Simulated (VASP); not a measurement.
Level of theory: PBEsol GGA, VASP's PBE PAW potentials (set 64) (plane waves; VASP 6.6.1).

VASP input:

**KPOINTS**
```
k-points along high-symmetry lines
12
Line-mode
Reciprocal
  0.000000   0.000000   0.000000 ! GAMMA
 -0.500000  -0.500000  -0.500000 ! T

 -0.500000  -0.500000  -0.500000 ! T
 -0.176178  -0.823822  -0.500000 ! H_2

  0.176178  -0.500000  -0.176178 ! H_0
  0.000000  -0.500000   0.000000 ! L

  0.000000  -0.500000   0.000000 ! L
  0.000000   0.000000   0.000000 ! GAMMA

  0.000000   0.000000   0.000000 ! GAMMA
  0.338089  -0.338089   0.000000 ! S_0

  0.000000  -0.661911  -0.338089 ! S_2
  0.000000  -0.500000  -0.500000 ! F

  0.000000  -0.500000  -0.500000 ! F
  0.000000   0.000000   0.000000 ! GAMMA
```

### INCAR
```
ALGO  =  Normal
EDIFF  =  1E-7
ENCUT  =  400
GGA  =  PS
ICHARG  =  11
ISMEAR  =  0
LASPH  =  .True.
LCHARG  =  .False.
LMAXMIX  =  6
LORBIT  =  11
LREAL  =  .False.
LWAVE  =  .False.
NELM  =  100
PREC  =  Accurate
SIGMA  =  0.05
SYSTEM  =  Sm
```

### POSCAR
```
Sm
1
    8.6596752640    -1.7903562727    -0.0066670126
    8.6596752640     1.7903562727    -0.0066670126
    8.2918955188     0.0000000000     3.0724346154
Sm
3
Direct
  1.0000000000   1.0000000000   1.0000000000
  0.2223621980   0.2223621980   0.2223621980
  0.7776378020   0.7776378020   0.7776378020
```

POTCAR, in this order: Sm_3 (PBE.64 set). Program: vasp_std. Read from the step before: CHGCAR.

What VASP printed:

OSZICAR:
```
       N       E                     dE             d eps       ncg     rms          rms(c)
DAV:   1     0.259901002528E+03    0.25990E+03   -0.13979E+04  3360   0.122E+03
DAV:   2    -0.898832753822E+01   -0.26889E+03   -0.26464E+03  3632   0.364E+02
DAV:   3    -0.158257133599E+02   -0.68374E+01   -0.66055E+01  4432   0.522E+01
DAV:   4    -0.160315264129E+02   -0.20581E+00   -0.18921E+00  4612   0.615E+00
DAV:   5    -0.160395372424E+02   -0.80108E-02   -0.79123E-02  4724   0.895E-01
DAV:   6    -0.160397890607E+02   -0.25182E-03   -0.25144E-03  4692   0.148E-01
DAV:   7    -0.160398015353E+02   -0.12475E-04   -0.12463E-04  4796   0.274E-02
DAV:   8    -0.160398021236E+02   -0.58828E-06   -0.58839E-06  4760   0.557E-03
DAV:   9    -0.160398021600E+02   -0.36362E-07   -0.36244E-07  3680   0.112E-03
   1 F= -.16039802E+02 E0= -.16038329E+02  d E =-.294579E-02
```

File OUTCAR:
```
 val. band max:        3.4245897322   @ k =   0.0922  -0.0922   0.0000

 cond. band min:       3.4608211429   @ k =   0.2151  -0.2151   0.0000



 k-point     1 :       0.0000    0.0000    0.0000
  band No.  band energies     occupation
      1     -37.7333      2.00000
      2     -37.6425      2.00000
      3     -37.6289      2.00000
      4     -17.4731      2.00000
      5     -17.4554      2.00000
      6     -16.7496      2.00000
      7     -16.7496      2.00000
      8     -16.7464      2.00000
      9     -16.7464      2.00000
     10     -16.6316      2.00000
     11     -16.6316      2.00000
     12     -16.6031      2.00000
     13      -1.2268      2.00000
     14       0.8691      2.00000
     15       0.8742      2.00000
     16       4.1960      0.00000
     17       4.1994      0.00000
     18       4.6213      0.00000
     19       4.6235      0.00000
     20       4.8784      0.00000

 k-point     2 :      -0.0455   -0.0455   -0.0455
  band No.  band energies     occupation
      1     -37.7330      2.00000
      2     -37.6445      2.00000
      3     -37.6272      2.00000
      4     -17.5074      2.00000
      5     -17.4184      2.00000
      6     -16.7543      2.00000
      7     -16.7543      2.00000
      8     -16.7414      2.00000
      9     -16.7413      2.00000
     10     -16.6320      2.00000
     11     -16.6320      2.00000
     12     -16.6060      2.00000
     13      -1.2195      2.00000
     14       0.8038      2.00000
     15       0.9254      2.00000
     16       4.1201      0.00000
     17       4.2928      0.00000
     18       4.6246      0.00000
     19       4.6326      0.00000
     20       4.8866      0.00000

 k-point     3 :      -0.0909   -0.0909   -0.0909
  band No.  band energies     occupation
      1     -37.7321      2.00000
      2     -37.6489      2.00000
      3     -37.6237      2.00000
      4     -17.5461      2.00000
      5     -17.3714      2.00000
      6     -16.7599      2.00000
...
```

The 4f electrons are frozen in the core of the lanthanide potential, so 4f levels and their magnetism are missing. Sm is a metal: the band edges printed above are only the highest occupied and lowest empty levels among the sampled k-points, not the edges of a gap. The density is held fixed in this step, so its total energy and stress have no physical meaning.

The crystal is elemental Sm in the sg166 structure. It was relaxed first.
